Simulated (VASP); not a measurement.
Output of a VASP run:

**OSZICAR**
```
       N       E                     dE             d eps       ncg     rms          rms(c)
DAV:   1     0.661093970896E+03    0.66109E+03   -0.27520E+04  2812   0.145E+03
DAV:   2     0.328948606094E+02   -0.62820E+03   -0.58578E+03  3138   0.434E+02
DAV:   3    -0.474029398774E+02   -0.80298E+02   -0.78619E+02  3222   0.175E+02
DAV:   4    -0.507874513634E+02   -0.33845E+01   -0.33663E+01  3656   0.351E+01
DAV:   5    -0.509664964006E+02   -0.17905E+00   -0.17886E+00  4792   0.712E+00    0.344E+01
DAV:   6    -0.508580333384E+02    0.10846E+00   -0.76769E+01  4022   0.111E+02    0.575E+01
DAV:   7    -0.389917754120E+02    0.11866E+02   -0.24589E+01  4080   0.819E+01    0.125E+01
DAV:   8    -0.391675387012E+02   -0.17576E+00   -0.36487E+00  3016   0.977E+00    0.662E+00
DAV:   9    -0.391415573530E+02    0.25981E-01   -0.25393E-01  3678   0.583E+00    0.220E+00
DAV:  10    -0.391358819468E+02    0.56754E-02   -0.21805E-02  4456   0.373E+00    0.506E-01
DAV:  11    -0.391366807516E+02   -0.79880E-03   -0.54756E-03  4040   0.768E-01    0.238E-01
DAV:  12    -0.391371356733E+02   -0.45492E-03   -0.17140E-03  3552   0.299E-01    0.665E-02
DAV:  13    -0.391371567454E+02   -0.21072E-04   -0.14208E-04  3960   0.599E-02    0.431E-02
DAV:  14    -0.391371710879E+02   -0.14343E-04   -0.28918E-05  3552   0.373E-02    0.207E-02
DAV:  15    -0.391371731752E+02   -0.20873E-05   -0.47321E-06  3080   0.219E-02    0.726E-03
DAV:  16    -0.391371730085E+02    0.16674E-06   -0.97880E-07  2008   0.113E-02
   1 F= -.39137173E+02 E0= -.39137173E+02  d E =-.274155E-75  mag=     0.0000    -0.0000     0.0000
```

OUTCAR:
```
------------------------ aborting loop because EDIFF is reached ----------------------------------------
  FORCE on cell =-STRESS in cart. coord.  units (eV):
  Direction    XX          YY          ZZ          XY          YZ          ZX
  --------------------------------------------------------------------------------------
  Total      -10.6195958    -10.6195959    -11.0709042      0.0000000      0.0000016      0.0000000
  in kB     -165.3852553   -165.3852571   -172.4137493      0.0000000      0.0000255      0.0000000
  external PRESSURE =    -167.7280873 kB  Pullay stress =       0.0000000 kB
  volume of cell :      102.88
      direct lattice vectors                 reciprocal lattice vectors
     3.630987000  2.096351000  2.252588000     0.137703605  0.079503213  0.147977952
    -3.630987000  2.096351000  2.252588000    -0.137703605  0.079503213  0.147977952
     0.000000000 -4.192703000  2.252588000     0.000000000 -0.159006426  0.147977917
 POSITION                                       TOTAL-FORCE (eV/Angst)
 -----------------------------------------------------------------------------------
      0.00000     -0.00000      3.37888         0.000000      0.000000      0.000000
      0.00000      0.00000      0.00000         0.000000      0.000000      0.000000
      0.00000      2.74266      3.40625         0.000000      0.491806      0.246908
      0.00000     -2.74266      3.35151         0.000000     -0.491806     -0.246908
     -2.37521     -1.37133      3.40625        -0.425917     -0.245903      0.246908
      2.37521      1.37133      3.35151         0.425917      0.245903     -0.246908
      2.37521     -1.37133      3.40625         0.425917     -0.245903      0.246908
     -2.37521      1.37133      3.35151        -0.425917      0.245903     -0.246908
 -----------------------------------------------------------------------------------
    total drift:                               -0.000000     -0.000000      0.000000
  FREE ENERGIE OF THE ION-ELECTRON SYSTEM (eV)
  ---------------------------------------------------
  free  energy   TOTEN  =       -39.1371730085 eV

  energy  without entropy=      -39.1371730085  energy(sigma->0) =      -39.13717301

 total charge

# of ion       s       p       d       tot
------------------------------------------
    1        1.983   5.755   0.109   7.848
    2        0.460   0.762   8.071   9.294
    3        1.775   4.312   0.000   6.087
    4        1.775   4.312   0.000   6.087
    5        1.775   4.312   0.000   6.087
    6        1.775   4.312   0.000   6.087
    7        1.775   4.312   0.000   6.087
    8        1.775   4.312   0.000   6.087
--------------------------------------------------
tot         13.094  32.391   8.180  53.666

 magnetization (x)

# of ion       s       p       d       tot
------------------------------------------
    1        0.000  -0.000  -0.000  -0.000
    2        0.000   0.000   0.000   0.000
    3       -0.000  -0.000   0.000  -0.000
    4       -0.000  -0.000   0.000  -0.000
    5        0.000   0.000   0.000   0.000
    6        0.000   0.000   0.000   0.000
    7        0.000   0.000   0.000   0.000
    8        0.000   0.000   0.000   0.000
--------------------------------------------------
tot         -0.000   0.000  -0.000   0.000

 magnetization (y)

# of ion       s       p       d       tot
------------------------------------------
    1        0.000  -0.000   0.000   0.000
    2        0.000   0.000   0.000   0.000
    3        0.000   0.000   0.000   0.000
    4        0.000   0.000   0.000   0.000
    5       -0.000  -0.000   0.000  -0.000
    6       -0.000  -0.000   0.000  -0.000
...
```
(Selected blocks of OUTCAR.)

**POSCAR**
```
SrNiF6
1
    3.6309870000     2.0963510000     2.2525880000
   -3.6309870000     2.0963510000     2.2525880000
    0.0000000000    -4.1927030000     2.2525880000
Sr Ni F
1 1 6
Direct
  0.5000000000   0.5000000000   0.5000000000
  0.0000000000   0.0000000000   0.0000000000
  0.7221000000   0.7221000000   0.0679500000
  0.2779000000   0.2779000000   0.9320500000
  0.0679500000   0.7221000000   0.7221000000
  0.9320500000   0.2779000000   0.2779000000
  0.7221000000   0.0679500000   0.7221000000
  0.2779000000   0.9320500000   0.2779000000
```

Task: Write an INCAR and KPOINTS that could have produced this output.

Result: One answer among several that fit: the input of the run itself, PBEsol GGA with spin-orbit coupling, plane waves, VASP's PBE PAW potentials (set 64).

File KPOINTS:
```
Automatic mesh
0
Gamma
5 5 5
0 0 0
```

INCAR:
```
SYSTEM = SrNiF6
PREC = Accurate
ENCUT = 400
EDIFF = 1E-6
NELM = 100
ALGO = Normal
LREAL = .FALSE.
LASPH = .TRUE.
ISMEAR = 0
SIGMA = 0.01
GGA = PS
LMAXMIX = 4
LWAVE = .FALSE.
LCHARG = .FALSE.
ISIF = 2
LSORBIT = .TRUE.
LNONCOLLINEAR = .TRUE.
MAGMOM = 0.0 0.0 0.0 0.0 0.0 0.0 0.0 0.0 0.0 0.0 0.0 0.0 0.0 0.0 0.0 0.0 0.0 0.0 0.0 0.0 0.0 0.0 0.0 0.0
GGA_COMPAT = .FALSE.
LORBIT = 11
```

POTCAR, in this order: Sr_sv Ni F (PBE.64 set). Program: vasp_ncl.

At this cut-off the stress carries a Pulay error, which pulls relaxed volumes low.

The structure comes from a computed database's SrNiF6 entry with its cell rescaled, so the stress and forces aren't those of the entry's own geometry; how it stands against other phases isn't given here. The cell was not relaxed at this level. The run is one of a series of settings (GGA_COMPAT = .FALSE., LNONCOLLINEAR = .TRUE., LSORBIT = .TRUE., MAGMOM = 0.0 0.0 0.0 0.0 0.0 0.0 0.0 0.0 0.0 0.0 0.0 0.0 0.0 0.0 0.0 0.0 0.0 0.0 0.0 0.0 0.0 0.0 0.0 0.0, program vasp_ncl against the base run), some of them coarse on purpose.
